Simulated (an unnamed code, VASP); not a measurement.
# Cross-check of WS2 between VASP and the unnamed code

Wanted: the spread between two codes on one cell, functional and k mesh. The structure shown is the end of the VASP relaxation below.

Program: the unnamed code. Level of theory: plane waves, with VASP 6.6.1 beside it; single point at PBE and band structure at PBE. Results are calculated unless marked as measured.

### 1. The starting structure

The cell holds 3 atoms: 1 W and 2 S. Its edges and angles: a = 3.601 Å, b = 3.601 Å, c = 12.000 Å, α = 90.0°, β = 90.0°, γ = 120.0°. Vacuum lies along c.

### 2. VASP: relaxation, PBE

This run makes the geometry at which the two programs are then compared.

Lines of VASP's logs that name or quote its potential files are left out.

INCAR reads:

```
SYSTEM = WS2
PREC = Accurate
ENCUT = 400
EDIFF = 1E-06
NELM = 100
ISMEAR = 0
SIGMA = 0.05
LREAL = .FALSE.
ALGO = Normal
GGA = PE
NBANDS = 15
LASPH = .TRUE.
LWAVE = .FALSE.
LCHARG = .FALSE.
KPAR = 4
IBRION = 2
NSW = 60
ISIF = 2
EDIFFG = -0.01
```

POSCAR reads:

```
WS2
1.0
    3.6013567800      0.0000000000      0.0000000000
   -1.8006783900      3.1188664596      0.0000000000
    0.0000000000      0.0000000000     12.0000000000
W S
1 2
Direct
    0.3333333333      0.6666666667      0.5000000000
    0.6666666667      0.3333333333      0.6465118900
    0.6666666667      0.3333333333      0.3534881101
```

KPOINTS reads:

```
Automatic mesh
0
Gamma
7 7 1
0 0 0
```

PAW data sets: W and S (PBE family, release 64).

The run is started by

```bash
> mpirun -np 8 vasp_std
```

Numbers of over 12 decimals in the logs are rounded to 6 here.

Log:

```text
[banner, memory and clock lines left out]
running    8 mpi-ranks, on    1 nodes
 distrk:  each k-point on    2 cores,    4 groups
 distr:  one band on    1 cores,    2 groups

 POSCAR found type information on POSCAR W S
 POSCAR found :  2 types and       3 ions
|                                                                             |
|           W    W    AA    RRRRR   N    N  II  N    N   GGGG   !!!           |
|           W    W   A  A   R    R  NN   N  II  NN   N  G    G  !!!           |
|           W    W  A    A  R    R  N N  N  II  N N  N  G       !!!           |
|           W WW W  AAAAAA  RRRRR   N  N N  II  N  N N  G  GGG   !            |
|           WW  WW  A    A  R   R   N   NN  II  N   NN  G    G                |
|           W    W  A    A  R    R  N    N  II  N    N   GGGG   !!!           |
|                                                                             |
|     For optimal performance we recommend to set                             |
|       NCORE = 2 up to number-of-cores-per-socket                            |
|     NCORE specifies how many cores store one orbital (NPAR=cpu/NCORE).      |
|     This setting can greatly improve the performance of VASP for DFT.       |
|     The default, NCORE=1 might be grossly inefficient on modern             |
|     multi-core architectures or massively parallel machines. Do your        |
|     Unfortunately you need to use the default for GW and RPA                |
|     calculations (for HF NCORE is supported but not extensively tested      |
|     yet).                                                                   |
|                                                                             |

 LDA part: xc-table for (Slater+PW92), standard interpolation
|                                                                             |
|           W    W    AA    RRRRR   N    N  II  N    N   GGGG   !!!           |
|           W    W   A  A   R    R  NN   N  II  NN   N  G    G  !!!           |
|           W    W  A    A  R    R  N N  N  II  N N  N  G       !!!           |
|           W WW W  AAAAAA  RRRRR   N  N N  II  N  N N  G  GGG   !            |
|           WW  WW  A    A  R   R   N   NN  II  N   NN  G    G                |
|           W    W  A    A  R    R  N    N  II  N    N   GGGG   !!!           |
|                                                                             |
|     The number of bands has been changed from the values supplied in        |
|     The orbitals not found in the WAVECAR file will be initialized with     |
|     random numbers, which is usually adequate. For correlated               |
|     calculations, however, you should redo the groundstate calculation.     |
|     I found NBANDS = 15. Now, NBANDS = 16.                                  |
|                                                                             |

 POSCAR, INCAR and KPOINTS ok, starting setup
 FFT: planning ... GRIDC
 FFT: planning ... GRID_SOFT
 FFT: planning ... GRID
 WAVECAR not read
 entering main loop
       N       E                     dE             d eps       ncg     rms          rms(c)
DAV:   1     0.828310620739E+02    0.82831E+02   -0.57484E+03   256   0.711E+02
DAV:   2    -0.151150586055E+02   -0.97946E+02   -0.92036E+02   400   0.162E+02
DAV:   3    -0.236811036134E+02   -0.85660E+01   -0.84780E+01   312   0.519E+01
DAV:   4    -0.238440913693E+02   -0.16299E+00   -0.16285E+00   368   0.840E+00
DAV:   5    -0.238488952004E+02   -0.48038E-02   -0.48038E-02   344   0.142E+00    0.141E+01
DAV:   6    -0.220400559727E+02    0.18088E+01   -0.87027E+00   368   0.183E+01    0.785E+00
DAV:   7    -0.212672096331E+02    0.77285E+00   -0.28419E+00   360   0.131E+01    0.452E+00
DAV:   8    -0.211192019967E+02    0.14801E+00   -0.49320E-01   328   0.473E+00    0.830E-01
DAV:   9    -0.211152160147E+02    0.39860E-02   -0.38801E-02   344   0.141E+00    0.384E-01
DAV:  10    -0.211133306366E+02    0.18854E-02   -0.26287E-03   368   0.304E-01    0.228E-01
DAV:  11    -0.211123585720E+02    0.97206E-03   -0.18572E-03   328   0.215E-01    0.826E-02
DAV:  12    -0.211122835207E+02    0.75051E-04   -0.89516E-05   336   0.641E-02    0.594E-02
DAV:  13    -0.211122189633E+02    0.64557E-04   -0.91680E-05   304   0.444E-02    0.386E-02
DAV:  14    -0.211122638130E+02   -0.44850E-04   -0.22157E-04   272   0.788E-02    0.212E-02
DAV:  15    -0.211123711247E+02   -0.10731E-03   -0.51455E-05   280   0.522E-02    0.373E-02
DAV:  16    -0.211123996834E+02   -0.28559E-04   -0.15941E-05   304   0.327E-02    0.887E-03
[...]
DAV:  12    -0.221204425806E+02   -0.12915E-04   -0.30138E-05   336   0.278E-02    0.151E-02
DAV:  13    -0.221204514908E+02   -0.89102E-05   -0.58567E-06   320   0.138E-02    0.101E-02
DAV:  14    -0.221204620631E+02   -0.10572E-04   -0.26591E-06   312   0.761E-03    0.188E-03
DAV:  15    -0.221204670403E+02   -0.49772E-05   -0.76992E-07   248   0.304E-03    0.180E-03
DAV:  16    -0.221204676164E+02   -0.57616E-06   -0.10121E-07   288   0.120E-03
   2 F= -.22120468E+02 E0= -.22120468E+02  d E =-.100805E+01
[... from here on, the cycles between the ionic steps are left out ...]
   3 F= -.22401933E+02 E0= -.22400796E+02  d E =-.128952E+01
   4 F= -.22401545E+02 E0= -.22400437E+02  d E =-.128913E+01
   5 F= -.22401558E+02 E0= -.22400450E+02  d E =-.127300E-04
   6 F= -.22401597E+02 E0= -.22400485E+02  d E =-.515656E-04
   7 F= -.22401598E+02 E0= -.22400486E+02  d E =-.571314E-06
   8 F= -.22401599E+02 E0= -.22400487E+02  d E =-.206130E-05
   9 F= -.22401602E+02 E0= -.22400490E+02  d E =-.482146E-05
  10 F= -.22401607E+02 E0= -.22400495E+02  d E =-.102880E-04
  11 F= -.22401618E+02 E0= -.22400504E+02  d E =-.210648E-04
  12 F= -.22401639E+02 E0= -.22400523E+02  d E =-.421116E-04
  13 F= -.22401679E+02 E0= -.22400560E+02  d E =-.821573E-04
  14 F= -.22401751E+02 E0= -.22400625E+02  d E =-.154201E-03
  15 F= -.22401862E+02 E0= -.22400727E+02  d E =-.265345E-03
 curvature:  -0.41 expect dE=-0.479E-04 dE for cont linesearch -0.479E-04
 ZBRENT: increasing intervall
 opt :   1.4576  next Energy=   -22.401947 (dE=-0.350E-03)
 bond charge predicted
       N       E                     dE             d eps       ncg     rms          rms(c)
DAV:   1    -0.224019016917E+02   -0.39593E-04   -0.12311E-02   272   0.553E-01    0.729E-02
DAV:   2    -0.224019486216E+02   -0.46930E-04   -0.59980E-04   344   0.166E-01    0.576E-02
DAV:   3    -0.224019496203E+02   -0.99865E-06   -0.91370E-06   296   0.205E-02
  16 F= -.22401950E+02 E0= -.22400810E+02  d E =-.352616E-03
 curvature:  -0.72 expect dE=-0.474E-06 dE for cont linesearch -0.474E-06
 trial: gam= 0.00000 g(F)=  0.661E-06 g(S)=  0.000E+00 ort =-0.177E-04 (trialstep = 0.292E+00)
 search vector abs. value=  0.661E-06
 reached required accuracy - stopping structural energy minimisation
```

Parts of OUTCAR (step 2):

```text
ion  position               nearest neighbor table
   1  0.333  0.667  0.500-   3 2.72   3 2.72   3 2.72   2 2.72   2 2.72   2 2.72
   2  0.667  0.333  0.647-   1 2.72   1 2.72   1 2.72
   3  0.667  0.333  0.353-   1 2.72   1 2.72   1 2.72

  LATTYP: Found a hexagonal cell.
 ALAT       =     3.6013567800
 C/A-ratio  =     3.3320775288

 Subroutine GETGRP returns: Found 12 space group operations
 (whereof 12 operations were pure point group operations)

The static configuration has the point symmetry D_3h.

 Found      8 irreducible k-points:

   k-points           NKPTS =      8   k-points in BZ     NKDIM =      8   number of bands    NBANDS=     16

   dimension x,y,z NGX =    24 NGY =   24 NGZ =   80
   dimension x,y,z NGXF=    48 NGYF=   48 NGZF=  160

   ENCUT  =  400.0 eV  29.40 Ry    5.42 a.u.   5.87  5.87 19.57*2*pi/ulx,y,z

   NELECT =      18.0000    total number of electrons

 k-points in reciprocal lattice and weights: Automatic mesh
   0.00000000  0.00000000  0.00000000       0.020
   0.14285714  0.00000000  0.00000000       0.122
   0.28571429  0.00000000  0.00000000       0.122
   0.42857143  0.00000000  0.00000000       0.122
   0.14285714  0.14285714  0.00000000       0.122
   0.28571429  0.14285714  0.00000000       0.245
   0.42857143  0.14285714  0.00000000       0.122
   0.28571429  0.28571429  0.00000000       0.122

 average (electrostatic) potential at core
       1 -47.6084       2 -92.7165       3 -92.7165

 E-fermi :  -0.5648

 k-point     1 :       0.0000    0.0000    0.0000
  band No.  band energies     occupation
    ...
      4      -4.7082      2.00000
      5      -4.7082      2.00000
      6      -3.4655      2.00000
      7      -3.4655      2.00000
      8      -2.0491      2.00000
      9      -0.5246      0.25466
     10       0.8251      0.00000
     11       0.8251      0.00000
     12       1.2815      0.00000
     13       1.2815      0.00000
    ...

 k-point     2 :       0.1429    0.0000    0.0000
  band No.  band energies     occupation
    ...
      5      -4.5063      2.00000
      6      -3.8773      2.00000
      7      -3.7484      2.00000
      8      -1.9371      2.00000
      9      -0.9580      2.00000
     10       0.7452      0.00000
     11       1.0311      0.00000
     12       1.1660      0.00000
     13       1.2474      0.00000
     14       3.1208      0.00000
    ...

 k-point     3 :       0.2857    0.0000    0.0000
  band No.  band energies     occupation
    ...
      5      -4.5904      2.00000
      6      -4.2527      2.00000
      7      -4.0084      2.00000
      8      -2.1130      2.00000
      9      -1.7567      2.00000
     10       0.5538      0.00000
     11       0.9350      0.00000
     12       1.2637      0.00000
     13       2.0409      0.00000
     14       4.5563      0.00000
    ...

  Total       -9.8936951     -9.8936951     -0.0060536     -0.0000000     -0.0000000     -0.0000000
  in kB     -117.6047684   -117.6047684     -0.0719580     -0.0000000     -0.0000000     -0.0000000
  external PRESSURE =     -78.4271649 kB  Pullay stress =       0.0000000 kB

  energy-cutoff  :      400.00
  volume of cell :      134.79
      direct lattice vectors                 reciprocal lattice vectors
     3.601356780  0.000000000  0.000000000     0.277673127  0.160314655  0.000000000
    -1.800678390  3.118866460  0.000000000     0.000000000  0.320629310  0.000000000
     0.000000000  0.000000000 12.000000000     0.000000000  0.000000000  0.083333333

 POSITION                                       TOTAL-FORCE (eV/Angst)
 -----------------------------------------------------------------------------------
     -0.00000      2.07924      6.00000         0.000000      0.000000      0.000000
      1.80068      1.03962      7.44508         0.000000      0.000000      0.002617
      1.80068      1.03962      4.55492        -0.000000     -0.000000     -0.002617
 -----------------------------------------------------------------------------------
    total drift:                               -0.000000      0.000000     -0.000001

  FREE ENERGIE OF THE ION-ELECTRON SYSTEM (eV)
  ---------------------------------------------------
  free  energy   TOTEN  =       -22.4019496203 eV

  energy  without entropy=      -22.3996711794  energy(sigma->0) =      -22.40081040

 reached required accuracy - stopping structural energy minimisation

[... 3 further parts left out ...]
```

This run has no spin polarisation, although W can carry a moment. The data set W keeps the semicore shell frozen, which is cheaper and a little less accurate.

### 3. The unnamed code: single point, PBE

The unnamed code runs on its default PAW (the set named soft_2) files.

The same cell, functional, mesh and smearing now go to the unnamed code, which takes its cutoff from its data sets.

input.yaml reads:

```yaml
crystal:
  lattice:
    - [3.60135678, 0.0, 0.0]
    - [-1.80067839, 3.11886646, 0.0]
    - [0.0, 0.0, 12.0]
  atoms:
    - { symbol: W, position: [0.33333333, 0.66666667, 0.5] }
    - { symbol: S, position: [0.66666667, 0.33333333, 0.62042332] }
    - { symbol: S, position: [0.66666667, 0.33333333, 0.37957668] }
hamiltonian:
  xc: pbe
  pseudopotentials: { kind: paw }
kpoints:
  mp_grid: { grid: [7, 7, 1] }
scf:
  occupations: { method: gaussian, width: 0.05 }
  n_extra_bands: 4
output:
  forces: true
  eigenvalues: true
  write_density: true
  write_potential: true
  elf: true
  volumetric_format: npy
```

The run is started by

```bash
> dft run input.yaml --threads 2 --pin off --max-ram 4608MiB --backend cpu --events-out ev --progress --plain --runs-dir out
```

Log:

```text
scf.n_extra_bands = 4 over 13 filled bands (N_el = 26.0): the run solves 17 bands
Engine: dft, x86_64-unknown-linux-gnu
Pseudopotentials: kind: paw
Pseudopotential: W, paw, valence charge 14, recommended cutoff 420 eV (normal), W.paw
Pseudopotential: S, paw, valence charge 6, recommended cutoff 420 eV (normal), S.paw
Functional definition: PBE
  parameter kappa = 0.804
  parameter beta = 0.066725
  exchange = pbe_x(kappa = kappa, mu = beta*pi^2/3)
  correlation = pbe_c(beta = beta)
Crystal: 3 atoms, lattice volume = 134.786 Å³
Basis set: ecut = 420 eV, 2573 PW (Γ), exchange–correlation on 50×50×162 points (8 copies of the dense FFT grid, shifted against one another)
Bands: 17, of which v1, the nominal top of the filled ones, is band 13 counted from 1 (12 counted from 0)
Symmetry: 12 space group operations
Space group: P-6m2 (ITA 187), of the structure as read, at distance tolerance 5.1e-5 Å
k-points: 8 of 49 (time reversal used)
Non-local potential: W, projectors of the file, l = 0: 3, l = 1: 2, l = 2: 2, l = 3: 1
Non-local potential: S, projectors of the file, l = 0: 2, l = 1: 2, l = 2: 2
PAW form: soft (Blöchl's): semilocal exchange-correlation on the pseudo side does not see the compensation charge
PAW one-centre angular grid: W, 590 points (default); XC on 64 Gauss nodes
PAW one-centre angular grid: S, 110 points (default); XC on 64 Gauss nodes
Initial density: superposition of atomic densities (neutral atoms: chi_scale 0, normalization atom), corrected by the library's trained network
Initial wavefunctions: pseudopotential atomic-orbital guess
Functional: x = pbe(κ = 0.804, μ = 0.219515), c = pbe(β = 0.066725)
SCF iter   1: F=—  HF=-12190.145236 eV  |F-HF|=—  |Δ(HF+E_count)|=         —  Δρ=3.68e-3  dr2=1.01e-2  ethr=1.77e-3  ⟨swp⟩=7.5  Hψ=850  notcnv=0
preconditioner: auto → LDOS  [insulator: Δε(μ)=0.437 eV  Ē_g=7.500 eV  σ=0.050 eV  W_gap=0.85  n_scr=12 (ndim 8)  ℏωp=13.6 eV  f_vac=0.497  D(μ)=1.82/eV (n_scr^D=4)  ε∞_Penn≈4.3  β→1.0]
SCF iter   2: F=—  HF=-12190.156153 eV  |F-HF|=—  |Δ(HF+E_count)|=   1.09e-2  Δρ=1.42e-3  dr2=3.66e-3  ethr=3.87e-5  ⟨swp⟩=2.6  Hψ=352  notcnv=0
SCF iter   3: F=—  HF=-12190.155512 eV  |F-HF|=—  |Δ(HF+E_count)|=   6.42e-4  Δρ=5.89e-4  dr2=7.12e-4  ethr=1.41e-5  ⟨swp⟩=2.0  Hψ=207  notcnv=0
SCF iter   4: F=—  HF=-12190.155440 eV  |F-HF|=—  |Δ(HF+E_count)|=   7.15e-5  Δρ=1.51e-4  dr2=6.97e-5  ethr=2.74e-6  ⟨swp⟩=2.0  Hψ=193  notcnv=0
SCF iter   5: F=—  HF=-12190.155463 eV  |F-HF|=—  |Δ(HF+E_count)|=   2.23e-5  Δρ=4.55e-5  dr2=2.03e-6  ethr=2.68e-7  ⟨swp⟩=2.0  Hψ=200  notcnv=0
SCF iter   6: F=—  HF=-12190.155464 eV  |F-HF|=—  |Δ(HF+E_count)|=   1.06e-6  Δρ=1.67e-5  dr2=4.72e-7  ethr=7.80e-9  ⟨swp⟩=2.0  Hψ=199  notcnv=0
SCF iter   7: F=-12190.155464 eV  HF=-12190.155464 eV  |F-HF|=4.11e-10  |Δ(HF+E_count)|=   2.21e-7  Δρ=2.86e-6  dr2=6.72e-9  ethr=3.85e-10  ⟨swp⟩=9.6  Hψ=1135  notcnv=0
SCF 1 converged in 7 iterations: F = -12190.155464 eV  dr2 = 6.72e-9
  greatest PAW one-centre occupation: 1.000 electrons in one spin orbital (limit 2), on the W atom at site 0 (counted from 0), in its partial waves of l = 0
WARN: The output density's exchange-correlation potential varies sharply where the density is thin. Do not read a vacuum level from v_tot or v_xc, or from such a field of the output density. On a cell that repeats whose density bears no net charge and no dipole along the vacuum's axis use v_es (v_loc + v_h of the components); under efield.dipole_correction with no amplitude use v_es + v_field, which holds any externa [...]
SCF converged after 7 iterations
Free energy (F): -12190.155464 eV
Harris-Foulkes:  -12190.155464 eV  (|F-HF|=4.11e-10)
Internal energy: -12190.153188 eV  (E = F + TS)
E sigma→0 (E₀):  -12190.154326 eV
Entropy (-TS):   -0.002276 eV (-0.759 meV/atom)
Fermi energy:    1.567660 eV
--- Per-component energies (eV) ---
  E_band       = -448.471628
  E_kinetic    = 653.129352
  E_local      = -6218.175414  (includes V_loc(G=0)·N_el)
  E_nonlocal   = 57.430979
  E_hartree    = 2800.564248
  E_xc         = -456.474755
  E_vxc        = -407.438505  (∫ρ·V_xc dr)
  E_paw        = -9762.580051  (= ΣΔE_a)
  E_vpaw       = -134.548623  (= ΣTr[D̂ρ^β])
  E_aug_tail   = -0.000054  (compensation charges beyond the density's cutoff)
  E_ewald      = 735.952507
  E_smearing   = -0.002276  (= −TS)
  E_closure    = -0.000000  (closes the sum)
  Σ components = -12190.155464   (vs F -12190.155464, Δ=0.00e0)
--- Forces (eV/Å), atoms counted from 1 ---
  atom   1  W     -0.00000000     0.00000000     0.00000000
  atom   2  S      0.00000000    -0.00000000     0.08694714
  atom   3  S      0.00000000    -0.00000000    -0.08694714
  max |Σ_I F_I| component: 4.16e-17 eV/Å
--- Band table (eV; the first three rows and the last of 8) ---
  k-point 0: bands = [... 9 lower, -1.3684, -1.3684, 0.0500, 1.6104, 2.9394, 2.9394, 3.4046, 3.4046]
  k-point 1: bands = [... 9 lower, -1.7812, -1.6516, 0.1658, 1.1714, 2.8606, 3.1566, 3.2955, 3.3662]
  k-point 2: bands = [... 9 lower, -2.1564, -1.9100, -0.0013, 0.3621, 2.6884, 3.0732, 3.3781, 4.1711]
  k-point 7: bands = [... 9 lower, -2.6095, -1.8518, -0.4077, 0.2919, 1.6046, 3.4358, 4.1277, 4.7662]
```

Wall time 1.7 s (2 threads of AMD EPYC 7B13 (Zen 3), shared host); peak memory 0.4 GiB.

In the SCF lines HF is the Harris–Foulkes energy and dr2 the Hartree energy of the density residual, in eV; the loop may stop once dr2 is under the threshold and the program's other checks hold. Hψ counts applications of the Hamiltonian.

### 4. Comparison

Known differences besides the PAW data sets themselves: the data sets hold 26 valence electrons in the unnamed code (default PAW (the set named soft_2) files) and 18 in VASP; the cutoff is 420 eV in the unnamed code and 400 eV in VASP. Total energies have different zeros and are not compared.

At this near-relaxed geometry the largest component of a force difference is 84 meV/Å.

### 5. Looking for the cause

The difference is large enough to ask for its cause, so further runs change the set-up of one program at a time, as the table lists.

```
                                        run  r.m.s. force difference (meV/Å)
                                   as above                               40
   unnamed's larger PAW set (cutoff 880 eV)                               45
norm-conserving potentials (cutoff 1007 eV)                               43
```

Wall times of the further runs, in the table's order: the unnamed code 5.3 s and the unnamed code 3.7 s, on 2 threads of AMD EPYC 7B13 (Zen 3), shared host.

[end of part 1 of 2]

[Lines on the potential files, build, host, timing and source positions are cut from VASP's logs without a mark.]

[Logs are printed without paths, hosts, clocks, repeated set-up lines and the standing remarks that a program may print on its own settings, such as how far it seeks lower states.]

[Hosts, paths, dates, database ids (printed as entryN), source tags and the programs' standing remarks are cut or masked in the printed files.]
